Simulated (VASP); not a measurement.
LiCl (rock salt): the bulk modulus from VASP (plane waves, PAW) at several levels of theory. Static lattice, third-order Birch-Murnaghan fit over five volumes.

```tsv
level	bulk modulus (GPa)
LDA	40.8
PBE	31.8
PBEsol	35.1
r2SCAN	37.8
```

The cell of the LDA run:

LiCl is taken in the cubic space group Fm-3m (No. 225), the rock salt structure, Pearson symbol cF8. Cell: a = 4.9658 Å, b = 4.9658 Å, c = 4.9658 Å, α = 90.00°, β = 90.00°, γ = 90.00°. Li on 4a has 6 Cl at 2.483 Å (octahedral). Cl on 4b is coordinated by 6 Li at 2.483 Å (octahedral). (Neighbours: up to the widest gap in distance over summed covalent radii, below 1.35, at either atom; cation-cation and far metal-metal contacts left out.)
(The calculation used a cell of 2 atoms; values per cell refer to that cell.)

Only levels that ran to the end are used. Left out are those held back, those with too coarse a band path, GW runs whose mesh misses a band edge, hybrids' fits of cells that aren't cubic and levels without matching references; a question may draw on a part of the rest.

The compound is LiCl in the rock salt structure.
